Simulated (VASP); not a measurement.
# Pd in VASP: single point with PBE

Aim: the single point of Pd with PBE.

Program: VASP 6.6.1. These are calculated values, not measurements. Logs are shortened: lines on timing, memory, paths and dates and some standing lists are left out, and cuts for length are marked.

### 1 The cell of the first run

The cell holds a slab with vacuum, 7 atoms: a = 2.751 Å, b = 2.751 Å, c = 39.475 Å, α = 90.00°, β = 90.00°, γ = 120.00°.

### 2 Single point, PBE

INCAR reads:

```
SYSTEM = Pd
PREC     = Accurate       ! precision mode
ENCUT    = 520            ! plane-wave cutoff, eV
EDIFF    = 1E-7           ! SCF threshold, eV
ISMEAR   = 1              ! smearing method
SIGMA    = 0.1            ! smearing width, eV
LREAL    = .False.        ! projectors in reciprocal space
LASPH    = .True.         ! aspherical terms in the spheres
NELM     = 100            ! most SCF steps
ALGO     = Normal         ! electronic algorithm
ISIF     = 2              ! what is computed and relaxed
LWAVE    = .False.        ! write WAVECAR
LCHARG   = .False.        ! write CHGCAR
LDIPOL   = .True.       
IDIPOL   = 3            
DIPOL    = 0.5 0.5 0.500
GGA      = PE             ! functional
NBANDS   = 44             ! bands
```

KPOINTS reads:

```
regular mesh
0
Gamma
  12 12 1
  0 0 0
```

POSCAR reads:

```
Pd
1.0
    2.7506453788      0.0000000000      0.0000000000
   -1.3753226894      2.3821287749      0.0000000000
    0.0000000000      0.0000000000     39.4753552829
Pd
7
Direct
    0.0000000000      0.0000000000      0.3293193920
    0.3333333333      0.6666666667      0.3862129280
    0.6666666667      0.3333333333      0.4431064640
    0.0000000000      0.0000000000      0.5000000000
    0.3333333333      0.6666666667      0.5568935360
    0.6666666667      0.3333333333      0.6137870720
    0.0000000000      0.0000000000      0.6706806080
```

Potentials or basis: VASP PAW PBE potentials, release 64 (Pd).

The run is started by

```bash
$ cat potpaw_PBE.64/Pd/POTCAR > POTCAR
$ mpirun -np 1 vasp_std > vasp.out
```

OUTCAR:

```text
SYSTEM = Pd
   PREC = Accurate
   ENCUT = 520
   EDIFF = 1E-7
   ISMEAR = 1
   LREAL = .False.
   LASPH = .True.
   NELM = 100
   ISIF = 2
   GGA = PE

 ion  position               nearest neighbor table
   1  0.000  0.000  0.329-   2 2.75   2 2.75   2 2.75
   2  0.333  0.667  0.386-   1 2.75   3 2.75   3 2.75   1 2.75   1 2.75   3 2.75
   3  0.667  0.333  0.443-   4 2.75   2 2.75   2 2.75   4 2.75   4 2.75   2 2.75
   4  0.000  0.000  0.500-   3 2.75   5 2.75   3 2.75   5 2.75   3 2.75   5 2.75
   5  0.333  0.667  0.557-   4 2.75   6 2.75   6 2.75   4 2.75   4 2.75   6 2.75
   6  0.667  0.333  0.614-   7 2.75   5 2.75   5 2.75   7 2.75   7 2.75   5 2.75
   7  0.000  0.000  0.671-   6 2.75   6 2.75   6 2.75

  LATTYP: Found a hexagonal cell.
 ALAT       =     2.7506453788
 C/A-ratio  =    14.3513066378

  Lattice vectors:

 A1 = (   2.7506453788,   0.0000000000,   0.0000000000)
 A2 = (  -1.3753226894,   2.3821287749,   0.0000000000)
 A3 = (   0.0000000000,   0.0000000000,  39.4753552829)

Analysis of symmetry for initial positions (statically):
=====================================================================
 Subroutine PRICEL returns:
 Original cell was already a primitive cell.

 Routine SETGRP: Setting up the symmetry group for a
 hexagonal supercell.

 Subroutine GETGRP returns: Found 12 space group operations
 (whereof 12 operations were pure point group operations)
 out of a pool of 24 trial point group operations.

The static configuration has the point symmetry D_3d.

Analysis of symmetry for dynamics (positions and initial velocities):
=====================================================================
 Subroutine PRICEL returns:
 Original cell was already a primitive cell.

 Routine SETGRP: Setting up the symmetry group for a
 hexagonal supercell.

 Subroutine GETGRP returns: Found 12 space group operations
 (whereof 12 operations were pure point group operations)
 out of a pool of 24 trial point group operations.

The dynamic configuration has the point symmetry D_3d.

 Subroutine INISYM returns: Found 12 space group operations
 (whereof 12 operations are pure point group operations),
 and found     1 'primitive' translations

----------------------------------------------------------------------------------------

                                     Primitive cell

  volume of cell :     258.6580

  direct lattice vectors                    reciprocal lattice vectors
     2.750645379  0.000000000  0.000000000     0.363551044  0.209896293  0.000000000
    -1.375322689  2.382128775  0.000000000     0.000000000  0.419792587  0.000000000
     0.000000000  0.000000000 39.475355283     0.000000000  0.000000000  0.025332261

  length of vectors
     2.750645379  2.750645379 39.475355283     0.419792587  0.419792587  0.025332261

  position of ions in fractional coordinates (direct lattice)
     0.000000000  0.000000000  0.329319392
     0.333333333  0.666666667  0.386212928
     0.666666667  0.333333333  0.443106464
     0.000000000  0.000000000  0.500000000
     0.333333333  0.666666667  0.556893536
     0.666666667  0.333333333  0.613787072
     0.000000000  0.000000000  0.670680608

  ion indices of the primitive-cell ions
   primitive index   ion index
                 1           1
                 2           2
                 3           3
                 4           4
                 5           5
                 6           6
                 7           7

----------------------------------------------------------------------------------------

 KPOINTS: regular mesh

Automatic generation of k-mesh.
 Grid dimensions read from file:
 generate k-points for:   12   12    1

 Generating k-lattice:

  Cartesian coordinates                     Fractional coordinates (reciprocal lattice)
     0.030295920  0.017491358  0.000000000     0.083333333  0.000000000  0.000000000
     0.000000000  0.034982716  0.000000000     0.000000000  0.083333333  0.000000000
     0.000000000  0.000000000  0.025332261     0.000000000  0.000000000  1.000000000

  Length of vectors
     0.034982716  0.034982716  0.025332261

  Shift w.r.t. Gamma in fractional coordinates (k-lattice)
     0.000000000  0.000000000  0.000000000

 Subroutine IBZKPT returns following result:
 ===========================================

 Found     19 irreducible k-points:

 Following reciprocal coordinates:
            Coordinates               Weight
  0.000000  0.000000  0.000000      1.000000
  0.083333 -0.000000  0.000000      6.000000
  0.166667 -0.000000  0.000000      6.000000
  0.250000 -0.000000  0.000000      6.000000
  0.333333 -0.000000  0.000000      6.000000
  0.416667 -0.000000  0.000000      6.000000
[... 11 lines left out ...]
  0.333333  0.250000  0.000000     12.000000
  0.333333  0.333333  0.000000      2.000000
   k-points           NKPTS =     19   k-points in BZ     NKDIM =     19   number of bands    NBANDS=     44
   number of dos      NEDOS =    301   number of ions     NIONS =      7
   total plane-waves  NPLWV = 117600
   dimension x,y,z NGX =    20 NGY =   20 NGZ =  294
   dimension x,y,z NGXF=    40 NGYF=   40 NGZF=  588
   ions per type =               7
   NGX,Y,Z   is equivalent  to a cutoff of  12.09, 12.09, 12.38 a.u.
   NGXF,Y,Z  is equivalent  to a cutoff of  24.18, 24.18, 24.76 a.u.
 SYSTEM =  Pd
   PREC   = accura    normal or accurate (medium, high low for compatibility)
   ISTART =      0    job   : 0-new  1-cont  2-samecut
   ICHARG =      2    charge: 1-file 2-atom 10-const
   ISPIN  =      1    spin polarized calculation?
   LNONCOLLINEAR =      F non collinear calculations
   LSORBIT =      F    spin-orbit coupling
   LASPH  =      T    aspherical Exc in radial PAW
   ENCUT  =  520.0 eV  38.22 Ry    6.18 a.u.   5.11  5.11 73.40*2*pi/ulx,y,z
   NELM   =    100;   NELMIN=  2; NELMDL= -5     # of ELM steps
   EDIFF  = 0.1E-06   stopping-criterion for ELM
   LREAL  =      F    real-space projection
   EDIFFG = 0.1E-05   stopping-criterion for IOM
   NSW    =      0    number of steps for IOM
   IBRION =     -1    ionic relax: 0-MD 1-quasi-New 2-CG
   NFREE  =      0    steps in history (QN), initial steepest desc. (CG)
   ISIF   =      2    stress and relaxation
   ISYM   =      2    0-nonsym 1-usesym 2-fastsym
   POTIM  = 0.5000    time-step for ionic-motion
   TEBEG  =    0.0;   TEEND  =   0.0 temperature during run
   PSTRESS=    0.0 pullay stress
   NELECT =      70.0000    total number of electrons
   NUPDOWN=      -1.0000    fix difference up-down
   EMIN   =  10.00;   EMAX   =-10.00  energy-range for DOS
   EFERMI =   0.00;   METHOD = LEGACY
   ISMEAR =     1;   SIGMA  =   0.10  broadening in eV -4-tet -1-fermi 0-gaus
   EFERMI_NEDOS =   21; number of points for ismear=-14 and -15
   IALGO  =     38    algorithm
   IMIX   =      4    mixing-type and parameters
     AMIX     =   0.40;   BMIX     =  1.00
     AMIX_MAG =   1.60;   BMIX_MAG =  1.00
  volume/ion in A,a.u.               =      36.95       249.36
  Fermi-wavevector in a.u.,A,eV,Ry     =   1.058926  2.001080 15.256539  1.121324
  Thomas-Fermi vector in A             =   2.194253
   LORBIT       =      0    0 simple, 1 ext, 2 COOP (PROOUT), +10 PAW based schemes
   GGA     = PE    functional components
   LHFCALC =     F    Hartree Fock is set to
   AEXX    =    0.0000 exact exchange contribution
   IVDW    =     0    specifies the selected vdW correction
   LEPSILON=     F    determine dielectric tensor
   LRPA    =     F    only Hartree local field effects (RPA)
 non-spin polarized calculation
 Methfessel and Paxton  Order N= 1 SIGMA  =   0.10
  energy-cutoff  :      520.00
  volume of cell :      258.66
 maximum number of plane-waves:      7004
   NGX = 11   NGY = 11   NGZ =147

 number of electron      69.9999998 magnetization

 dipolmoment           0.000000      0.000000      0.000000 electrons x Angstroem

 Free energy of the ion-electron system (eV)
  ---------------------------------------------------
  ext. energy  EPLUGINS =         0.00000000
  ---------------------------------------------------
  free energy    TOTEN  =       -35.38525278 eV

  energy without entropy =      -35.38741166  energy(sigma->0) =      -35.38597240

 E-fermi :   0.7423     XC(G=0):  -5.7045

 val. band max:        0.7404817162   @ k =   0.4167  -0.0000   0.0000
 cond. band min:       0.7482537460   @ k =   0.5000  -0.0000   0.0000
 fundamental gap:      0.0077720298
 Fermi energy:         0.7422658546

 k-point     1 :       0.0000    0.0000    0.0000
  band No.  band energies     occupation
      1      -6.2125      2.00000
      2      -5.7179      2.00000
      3      -5.0598      2.00000
      4      -4.5556      2.00000
      5      -4.5159      2.00000
      6      -4.2270      2.00000
[... 36 lines left out ...]
     43       2.0780     -0.00000
     44       5.8499      0.00000

 k-point     2 :       0.0833   -0.0000    0.0000
  band No.  band energies     occupation
      1      -5.9919      2.00000
      2      -5.5045      2.00000
      3      -4.8523      2.00000
      4      -4.3611      2.00000
      5      -4.3450      2.00000
      6      -4.0421      2.00000
[... 36 lines left out ...]
     43       2.9218      0.00000
     44       6.0336      0.00000

 k-point     3 :       0.1667   -0.0000    0.0000
  band No.  band energies     occupation
      1      -5.3851      2.00000
      2      -4.9383      2.00000
      3      -4.3368      2.00000
      4      -3.9644      2.00000
      5      -3.8752      2.00000
      6      -3.5968      2.00000
[... 741 lines left out ...]
     43       8.4945      0.00000
     44       8.9267      0.00000

 k-point    19 :       0.3333    0.3333    0.0000
  band No.  band energies     occupation
      1      -3.5269      2.00000
      2      -3.5268      2.00000
      3      -3.5268      2.00000
      4      -3.2849      2.00000
      5      -3.2444      2.00000
      6      -3.2444      2.00000
[... 36 lines left out ...]
     43       7.9093      0.00000
     44       8.6074      0.00000

------------------------ aborting loop because EDIFF is reached ----------------------------------------

 vacuum level on the upper side and lower side of the slab       (xc-potential included)        -0.026        -0.026

  FORCE on cell =-STRESS in cart. coord.  units (eV):
  Direction    XX          YY          ZZ          XY          YZ          ZX
  --------------------------------------------------------------------------------------
  -------------------------------------------------------------------------------------
  Total        2.1549120      2.1549120      3.5750578      0.0000000      0.0000000      0.0000000
  in kB       13.3479399     13.3479399     22.1445959      0.0000000      0.0000000      0.0000000
  external PRESSURE =      16.2801586 kB  Pullay stress =       0.0000000 kB

 VOLUME and BASIS-vectors are now :
 -----------------------------------------------------------------------------
  energy-cutoff  :      520.00
  volume of cell :      258.66
      direct lattice vectors                 reciprocal lattice vectors
     2.750645379  0.000000000  0.000000000     0.363551044  0.209896293  0.000000000
    -1.375322689  2.382128775  0.000000000     0.000000000  0.419792587  0.000000000
     0.000000000  0.000000000 39.475355283     0.000000000  0.000000000  0.025332261

 POSITION                                       TOTAL-FORCE (eV/Angst)
 -----------------------------------------------------------------------------------
      0.00000      0.00000     13.00000         0.000000     -0.000000     -0.308722
     -0.00000      1.58809     15.24589        -0.000000     -0.000000      0.056002
      1.37532      0.79404     17.49179        -0.000000     -0.000000      0.005552
      0.00000      0.00000     19.73768         0.000000     -0.000000      0.000000
     -0.00000      1.58809     21.98357         0.000000      0.000000     -0.005552
      1.37532      0.79404     24.22946         0.000000      0.000000     -0.056002
      0.00000      0.00000     26.47536         0.000000     -0.000000      0.308722
 -----------------------------------------------------------------------------------
    total drift:                               -0.000000      0.000000     -0.000000

  FREE ENERGIE OF THE ION-ELECTRON SYSTEM (eV)
  ---------------------------------------------------
  free  energy   TOTEN  =       -35.3852527771 eV

  energy  without entropy=      -35.3874116577  energy(sigma->0) =      -35.38597240

 vacuum level on the upper side and lower side of the slab         5.959         5.959
```

Wall time 10 min (1 thread of AMD EPYC 7R43 (Zen 3), shared host); peak memory 0.41 GiB.

What came out:

```
Free energy            : -35.3853 eV
Largest force          : 0.309 eV/Å
Band gap on the k mesh : zero (band 35 reaches 1.11 eV, above the bottom of band 36 at 0.15 eV)
```

Forces on the atoms (eV/Å):
```
Pd   0.000  0.000 -0.309
Pd   0.000  0.000  0.056
Pd   0.000  0.000  0.006
Pd   0.000  0.000  0.000
Pd   0.000  0.000 -0.006
Pd   0.000  0.000 -0.056
Pd   0.000  0.000  0.309
```
